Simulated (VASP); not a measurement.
Level of theory: PBE GGA, VASP's PBE PAW potentials (set 64) (plane waves; VASP).

VASP ran on this input.

**INCAR**
```
SYSTEM = Yb
PREC = Accurate
ENCUT = 400
EDIFF = 1E-6
NELM = 100
ALGO = Normal
LREAL = .FALSE.
LASPH = .TRUE.
ISMEAR = 0
SIGMA = 0.05
GGA = PE
LMAXMIX = 6
LWAVE = .FALSE.
LCHARG = .FALSE.
ISIF = 2
NELECT = 7.5
```

File POSCAR:
```
Yb
1.0
  0.0000000000   2.7948000000   2.7948000000
  2.7948000000   0.0000000000   2.7948000000
  2.7948000000   2.7948000000   0.0000000000
Yb
1
Cartesian
  0.0000000000   0.0000000000   0.0000000000
```

File KPOINTS:
```
Automatic mesh
0
Gamma
10 10 10
0 0 0
```

POTCAR, in this order: Yb_2 (PBE.64 set). Program: vasp_std.

Output of the run:

File OSZICAR:
```
       N       E                     dE             d eps       ncg     rms          rms(c)
DAV:   1     0.112056090325E+01    0.11206E+01   -0.34271E+03   776   0.579E+02
DAV:   2    -0.182760992180E+01   -0.29482E+01   -0.29204E+01   944   0.401E+01
DAV:   3    -0.184583541202E+01   -0.18225E-01   -0.18215E-01  1168   0.374E+00
DAV:   4    -0.184589130324E+01   -0.55891E-04   -0.55889E-04  1024   0.150E-01
DAV:   5    -0.184589132694E+01   -0.23706E-07   -0.23684E-07  1040   0.344E-03    0.494E+00
DAV:   6    -0.193415716576E+01   -0.88266E-01   -0.33766E-02   792   0.116E+00    0.295E+00
DAV:   7    -0.193471875475E+01   -0.56159E-03   -0.32505E-03   840   0.473E-01    0.420E-02
DAV:   8    -0.193473647048E+01   -0.17716E-04   -0.48347E-05  1072   0.555E-02    0.313E-02
DAV:   9    -0.193475660606E+01   -0.20136E-04   -0.46848E-05   800   0.532E-02    0.772E-03
DAV:  10    -0.193475567720E+01    0.92886E-06   -0.15721E-06   904   0.102E-02
   1 F= -.19347557E+01 E0= -.19339971E+01  d E =-.151712E-02
```

**OUTCAR**
```
------------------------ aborting loop because EDIFF is reached ----------------------------------------
  FORCE on cell =-STRESS in cart. coord.  units (eV):
  Direction    XX          YY          ZZ          XY          YZ          ZX
  --------------------------------------------------------------------------------------
  Total       -1.7645860     -1.7645860     -1.7645860      0.0000000      0.0000000     -0.0000000
  in kB      -64.7546864    -64.7546864    -64.7546864      0.0000000      0.0000000     -0.0000000
  external PRESSURE =     -64.7546864 kB  Pullay stress =       0.0000000 kB
  volume of cell :       43.66
      direct lattice vectors                 reciprocal lattice vectors
     0.000000000  2.794800000  2.794800000    -0.178903678  0.178903678  0.178903678
     2.794800000  0.000000000  2.794800000     0.178903678 -0.178903678  0.178903678
     2.794800000  2.794800000  0.000000000     0.178903678  0.178903678 -0.178903678
 POSITION                                       TOTAL-FORCE (eV/Angst)
 -----------------------------------------------------------------------------------
      0.00000      0.00000      0.00000        -0.000000     -0.000000      0.000000
 -----------------------------------------------------------------------------------
    total drift:                               -0.000000     -0.000000     -0.000000
  FREE ENERGIE OF THE ION-ELECTRON SYSTEM (eV)
  ---------------------------------------------------
  free  energy   TOTEN  =        -1.9347556772 eV

  energy  without entropy=       -1.9332385602  energy(sigma->0) =       -1.93399712
```
(Selected blocks of OUTCAR.)

OUTCAR:
```
 val. band max:        0.7442812292   @ k =  -0.3000   0.3000   0.1000

 cond. band min:       0.9486136336   @ k =  -0.4000   0.4000   0.2000


 Fermi energy:         0.7504315122

 k-point     1 :       0.0000    0.0000    0.0000
  band No.  band energies     occupation
      1     -21.9749      2.00000
      2     -21.9749      2.00000
      3     -21.9749      2.00000
      4      -3.1296      2.00000
      5       4.4198      0.00000
      6       4.4198      0.00000
      7       4.4198      0.00000
      8       6.2064      0.00000

 k-point     2 :       0.1000    0.0000    0.0000
  band No.  band energies     occupation
      1     -21.9929      2.00000
      2     -21.9774      2.00000
      3     -21.9774      2.00000
      4      -2.9361      2.00000
      5       4.1239      0.00000
      6       4.5081      0.00000
      7       4.5081      0.00000
      8       6.0873      0.00000

 k-point     3 :       0.2000    0.0000    0.0000
  band No.  band energies     occupation
      1     -22.0396      2.00000
      2     -21.9839      2.00000
      3     -21.9839      2.00000
      4      -2.3797      2.00000
      5       3.4716      0.00000
      6       4.6298      0.00000
      7       4.6298      0.00000
      8       6.0040      0.00000

 k-point     4 :       0.3000    0.0000    0.0000
  band No.  band energies     occupation
      1     -22.0965      2.00000
      2     -21.9920      2.00000
      3     -21.9920      2.00000
      4      -1.5400      2.00000
      5       2.7488      0.00000
      6       4.5121      0.00000
      7       4.5121      0.00000
      8       6.4042      0.00000

 k-point     5 :       0.4000    0.0000    0.0000
  band No.  band energies     occupation
      1     -22.1419      2.00000
      2     -21.9985      2.00000
      3     -21.9985      2.00000
      4      -0.5938      2.00000
      5       2.0557      0.00000
      6       4.3118      0.00000
      7       4.3118      0.00000
...
```

The 4f electrons are frozen in the core of the lanthanide potential, so the 4f levels are missing from the bands. In divalent Yb this shell is full and carries no moment. The cell is charged (+0.5 e), with a uniform compensating background, so its total energy and pressure depend on the zero chosen for the potential and don't describe neutral Yb. It is a metal: the printed band edges are only the mesh levels on either side of the Fermi energy, not a gap.

The compound is Yb in the fcc structure. The cell was not relaxed at this level. The run is one of a series of settings (ISMEAR = 0, NELECT = 7.5, SIGMA = 0.05 against the base run), some of them coarse on purpose.
